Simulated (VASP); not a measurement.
# WO₃: training a force field on the fly

WO₃, molecule in box, 4 atoms in the cell. PBE, machine-learned force field trained on the fly; PAW potentials O, W (PBE set).

## Input

INCAR.step1:
```
PREC = Normal
ENCUT = 400
EDIFF = 1E-5
LREAL = F
ALGO = Fast
NELMIN = 4
NELM = 100
ISYM = 0
ISMEAR = 0
SIGMA = 0.05
LWAVE = F
LCHARG = F
IBRION = 0
ISIF = 2
TEBEG = 300
POTIM = 0.7
RANDOM_SEED = 467982 0 0
MDALGO = 1
ANDERSEN_PROB = 0.1
NSW = 160
ML_LMLFF = T
ML_MODE = train
ML_CTIFOR = 1E-6
ML_WTSIF = 1E-10
ML_NMDINT = 1
ML_ICRITERIA = 0
```

INCAR.step2:
```
PREC = Normal
ENCUT = 400
EDIFF = 1E-5
LREAL = F
ALGO = Fast
NELMIN = 4
NELM = 100
ISYM = 0
ISMEAR = 0
SIGMA = 0.05
LWAVE = F
LCHARG = F
IBRION = 0
ISIF = 2
TEBEG = 180
POTIM = 0.7
RANDOM_SEED = 50986 0 0
MDALGO = 3
LANGEVIN_GAMMA = 10 10
NSW = 2500
TEEND = 375
ML_LMLFF = T
ML_MODE = train
ML_CTIFOR = 0.02
ML_WTSIF = 1E-10
ML_NMDINT = 2
```

INCAR.step3:
```
PREC = Normal
ENCUT = 400
EDIFF = 1E-5
LREAL = F
ALGO = Fast
NELMIN = 4
NELM = 100
ISYM = 0
ISMEAR = 0
SIGMA = 0.05
LWAVE = F
LCHARG = F
ML_LMLFF = T
ML_MODE = refit
ML_WTSIF = 1E-10
```

INCAR.step4:
```
PREC = Normal
ENCUT = 400
ISYM = 0
ISMEAR = 0
SIGMA = 0.05
LWAVE = F
LCHARG = F
ML_LMLFF = T
ML_MODE = run
NWRITE = 2
IBRION = -1
NSW = 0
```

INCAR.step5:
```
PREC = Normal
ENCUT = 400
EDIFF = 1E-5
LREAL = F
ALGO = Fast
NELMIN = 4
NELM = 100
ISYM = 0
ISMEAR = 0
SIGMA = 0.05
LWAVE = F
LCHARG = F
```

INCAR.step6:
```
PREC = Normal
ENCUT = 400
ISYM = 0
ISMEAR = 0
SIGMA = 0.05
LWAVE = F
LCHARG = F
ML_LMLFF = T
ML_MODE = run
NWRITE = 0
IBRION = 2
NSW = 300
EDIFFG = -2E-4
ISIF = 2
```

INCAR.step9:
```
PREC = Normal
ENCUT = 400
ISYM = 0
ISMEAR = 0
SIGMA = 0.05
LWAVE = F
LCHARG = F
ML_LMLFF = T
ML_MODE = run
NWRITE = 0
IBRION = 5
NFREE = 2
POTIM = 0.01
NSW = 1
```

KPOINTS:
```
k-points
0
Gamma
  1 1 1
```

POSCAR.step1:
```
WO3
1.0
    7.5000000000      0.0000000000      0.0000000000
    0.0000000000      8.5000000000      0.0000000000
    0.0000000000      0.0000000000      9.0000000000
O W
3 1
Direct
    0.4243666700      0.5336588300      0.6461833300
    0.5989266700      0.3679529500      0.4251944500
    0.4010733300      0.6320470500      0.3538166700
    0.4071799900      0.4690823500      0.4661611200
```

Commands (each step's output is kept before the next begins):
```
cat potpaw_PBE.64/O/POTCAR potpaw_PBE.64/W/POTCAR > POTCAR
cp INCAR.step1 INCAR
cp POSCAR.step1 POSCAR
mpirun -np 4 vasp_gam > vasp.out
cp ML_ABN ../ML_AB
cp CONTCAR POSCAR
cp ../ML_AB ML_AB
cp INCAR.step2 INCAR
mpirun -np 4 vasp_gam > vasp.out
cp ML_ABN ../ML_AB
cp CONTCAR POSCAR
cp ../ML_AB ML_AB
cp INCAR.step3 INCAR
mpirun -np 4 vasp_gam > vasp.out
cp ML_FFN ../ML_FF
cp ../ML_FF ML_FF
rm ML_AB
cp INCAR.step4 INCAR
mpirun -np 4 vasp_gam > vasp.out
cp INCAR.step5 INCAR
mpirun -np 4 vasp_gam > vasp.out
cp INCAR.step6 INCAR
mpirun -np 4 vasp_gam > vasp.out
cp CONTCAR ../POSCAR.min
cp CONTCAR POSCAR
cp INCAR.step5 INCAR
mpirun -np 4 vasp_gam > vasp.out
cp INCAR.step4 INCAR
mpirun -np 4 vasp_gam > vasp.out
cp INCAR.step9 INCAR
mpirun -np 4 vasp_gam > vasp.out
# HESSEMAT: energy, positions and Cartesian Hessian from this step
cp HESSEMAT ../HESSEMAT
```

## Result

- Force error of the fit (eV/Å): 0.006
- Energy error of the fit (eV/atom): 0.0000

The training runs are MD at 180 to 375 K, 1.9 ps in all.

Between the last frame of the training run and the structure relaxed on the force field, the force field gives 0.043 eV and DFT 0.047 eV.

ML_LOGFILE.step1:
```
# STATUS This line describes the overall status of each step.
# STATUS
# STATUS nstep ..... MD time step or input structure counter
# STATUS state ..... One-word description of step action
# STATUS             - "accurate"  (1) : Errors are low, force field is used
# STATUS             - "threshold" (2) : Errors exceeded threshold, structure is sampled from ab initio
# STATUS             - "learning"  (3) : Stored configurations are used for training force field
# STATUS             - "critical"  (4) : Errors are high, ab initio sampling and learning is enforced
# STATUS             - "predict"   (5) : Force field is used in prediction mode only, no error checking
# STATUS             - "predfast"  (6) : Prediction mode only, no error checking, no error estimates
# STATUS             - "interval"  (7) : Errors exceeded threshold, but too close to last sampling (ML_NMDINT)
# STATUS is ........ Integer representation of above one-word description (integer in parenthesis)
# STATUS doabin .... Perform ab initio calculation (T/F)
# STATUS iff ....... Force field available (T/F, False after startup hints to possible convergence problems)
[... 34 lines left out ...]
BEEF                  157   7.52992395E-06   2.76858945E-03   1.37079211E-03   1.00000000E-06   1.66070206E-01   1.04675675E-01
BEEF                  158   7.55408994E-06   2.83910344E-03   1.41032814E-03   1.00000000E-06   1.72213425E-01   1.07424050E-01
BEEF                  159   7.41934359E-06   2.81208431E-03   1.40705763E-03   1.00000000E-06   1.74578443E-01   1.07906283E-01
BEEF                  160   7.21575515E-06   2.77854155E-03   1.39667515E-03   1.00000000E-06   1.70124468E-01   1.06522178E-01
ERR                   157   1.17514504E-04   1.56951538E-02   4.43636862E+00
ERR                   158   1.19352979E-04   1.59775534E-02   4.52044537E+00
ERR                   159   1.20148867E-04   1.60490448E-02   4.48177715E+00
ERR                   160   1.18002566E-04   1.59872988E-02   4.51005507E+00
```

ML_LOGFILE.step2:
```
# STATUS This line describes the overall status of each step.
# STATUS
# STATUS nstep ..... MD time step or input structure counter
# STATUS state ..... One-word description of step action
# STATUS             - "accurate"  (1) : Errors are low, force field is used
# STATUS             - "threshold" (2) : Errors exceeded threshold, structure is sampled from ab initio
# STATUS             - "learning"  (3) : Stored configurations are used for training force field
# STATUS             - "critical"  (4) : Errors are high, ab initio sampling and learning is enforced
# STATUS             - "predict"   (5) : Force field is used in prediction mode only, no error checking
# STATUS             - "predfast"  (6) : Prediction mode only, no error checking, no error estimates
# STATUS             - "interval"  (7) : Errors exceeded threshold, but too close to last sampling (ML_NMDINT)
# STATUS is ........ Integer representation of above one-word description (integer in parenthesis)
# STATUS doabin .... Perform ab initio calculation (T/F)
# STATUS iff ....... Force field available (T/F, False after startup hints to possible convergence problems)
[... 30 lines left out ...]
SPRSC                   0       160       160 O         37        36 W         14        14
SPRSC                1437       165       165 O         49        42 W         19        17
BEEF                 2497   6.60033207E-05   5.20597026E-03   2.53471611E-03   2.00000000E-02   1.08090539E-01   6.07714516E-02
BEEF                 2498   6.45296993E-05   5.05082619E-03   2.45475505E-03   2.00000000E-02   1.08194796E-01   6.08173616E-02
BEEF                 2499   6.32815412E-05   4.93166124E-03   2.39350343E-03   2.00000000E-02   1.08298297E-01   6.08815406E-02
BEEF                 2500   6.21038378E-05   4.85034865E-03   2.35206347E-03   2.00000000E-02   1.08430273E-01   6.09734280E-02
ERR                     0   1.18041009E-04   1.58872536E-02   4.52058325E+00
ERR                  1437   1.22481007E-04   1.49629705E-02   3.97464242E+00
```

ML_LOGFILE.step3:
```
# STATUS This line describes the overall status of each step.
# STATUS
# STATUS nstep ..... MD time step or input structure counter
# STATUS state ..... One-word description of step action
# STATUS             - "accurate"  (1) : Errors are low, force field is used
# STATUS             - "threshold" (2) : Errors exceeded threshold, structure is sampled from ab initio
# STATUS             - "learning"  (3) : Stored configurations are used for training force field
# STATUS             - "critical"  (4) : Errors are high, ab initio sampling and learning is enforced
# STATUS             - "predict"   (5) : Force field is used in prediction mode only, no error checking
# STATUS             - "predfast"  (6) : Prediction mode only, no error checking, no error estimates
# STATUS             - "interval"  (7) : Errors exceeded threshold, but too close to last sampling (ML_NMDINT)
# STATUS is ........ Integer representation of above one-word description (integer in parenthesis)
# STATUS doabin .... Perform ab initio calculation (T/F)
# STATUS iff ....... Force field available (T/F, False after startup hints to possible convergence problems)
[... 19 lines left out ...]
# BEEF bee_max_stress ... Bayesian error estimate of stresses (max) (kB)
# BEEF bee_ave_stress ... Bayesian error estimate of stresses (average) (kB)
# BEEF              nstep       bee_energy    bee_max_force    bee_ave_force        threshold   bee_max_stress   bee_ave_stress
# BEEF                  2                3                4                5                6                7                8
# SPRSC This line shows the results of sparsification regarding the number
# SPRSC of reference structures and local reference configurations.
# SPRSC
STATUS                  0  learning  3      T      F         0         0
STATUS                  1  accurate  1      F      T         1         1
SPRSC                   0       165       165 O         42        42 W         17        17
ERR                     0   3.34516644E-05   5.57145769E-03   4.04919981E+00
```

VASP 6.6.1 took 170 s on 4 cores (Intel Xeon Platinum 8488C (Sapphire Rapids)), a shared host.
